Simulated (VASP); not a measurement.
**TlB: relaxation of cell and atoms with PBE**

Crystal: TlB.

```
Tl B
1.0
     0.00000    2.91228    2.91228
     2.91228    0.00000    2.91228
     2.91228    2.91228    0.00000
Tl B
1 1
Direct
  0.75000 0.75000 0.75000
  0.00000 0.00000 0.00000
```

The cell was built by a generator and needn't be a form met in nature.

The cell isn't the ideal one: species swapped into the SiGe type (F-43m, No. 216).

```
Program                : VASP 6.6.1
Task                   : relaxation of cell and atoms
Functional             : PBE
Potentials or basis    : VASP PAW PBE potentials, release 64 (Tl_d, B)
Cutoff                 : 600 eV
k mesh                 : 6 × 6 × 6
Occupations            : gaussian, width 0.1 eV
Spin                   : no spin polarisation
Dipole correction      : no
Further INCAR settings : ALGO = Normal; EDIFF = 1e-07; IBRION = 2; EDIFFG = -0.04; NSW = 90; ISIF = 3
```

The relaxed volume is 20.45 Å³/atom. The relaxed cell is a = 3.867 Å, b = 3.867 Å, c = 3.867 Å, α = 60.00°, β = 60.00°, γ = 60.00°, the space group after relaxing (to 0.05 Å) is F-43m (No. 216) and the energy gained by relaxing is 99.3 meV/atom. The ionic steps are 3. The pressure after relaxing is -0.1 GPa and the band gap on the k mesh is none (metal or under the smearing width).

Step by step:
| step | energy change (eV) | largest force (eV/Å) | pressure (GPa) | volume (Å³) |
| --- | --- | --- | --- | --- |
| 1 | 0.0000 | 0.0000 | -5.63 | 49.40 |
| 2 | -0.1721 | 0.0000 | -3.00 | 43.45 |
| 3 | -0.1987 | 0.0000 | -0.06 | 40.89 |

Final structure:
```cif
data_structure
_symmetry_space_group_name_H-M 'P 1'
_symmetry_Int_Tables_number 1
_cell_length_a 3.8672
_cell_length_b 3.8672
_cell_length_c 3.8672
_cell_angle_alpha 60.000
_cell_angle_beta 60.000
_cell_angle_gamma 60.000
_cell_volume 40.89
loop_
_atom_site_label
_atom_site_type_symbol
_atom_site_fract_x
_atom_site_fract_y
_atom_site_fract_z
_atom_site_occupancy
Tl1 Tl 0.75000 0.75000 0.75000 1
B1 B 0.00000 0.00000 0.00000 1
```

Levels at points of the mesh, in eV from the Fermi level:
```
           k point  band 4  band 5  band 6  band 7  band 8  band 9  band 10  band 11  band 12
(0.00, 0.00, 0.00)  -11.01  -11.01  -10.52    2.48    2.48    2.48     3.41     6.86     6.86
(0.50, 0.00, 0.00)  -10.95  -10.95   -7.41   -5.11    1.04    1.04     3.81     7.78     7.78
(0.50, 0.50, 0.00)  -11.03  -10.90   -5.85   -5.47   -0.87   -0.87     4.03     4.22    10.07
```

It took 27 s on 1 thread of AMD EPYC 9R45 (Zen 5), on a shared host, peak memory 0.18 GiB.

Caveat: the volume moved by over 15 % at a fixed basis, so the end points are rough. The run has no spin-orbit coupling, so splittings on Tl are missing.
